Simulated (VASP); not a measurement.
Level of theory: r2SCAN meta-GGA, VASP's PBE PAW potentials (set 64) (plane waves; VASP).

Gaps are without spin-orbit coupling.

Problem. Order these relaxed crystals by band gap, smallest first: CuI, P6_3mc (186); Al2O3, R-3c (167); Li2ZrN2, P-3m1 (164); SiC (6H polytype), P6_3mc (186).

Solution. CuI, P6_3mc (186) (1.73 eV), Li2ZrN2, P-3m1 (164) (2.11 eV), SiC (6H polytype), P6_3mc (186) (2.40 eV), Al2O3, R-3c (167) (7.18 eV)
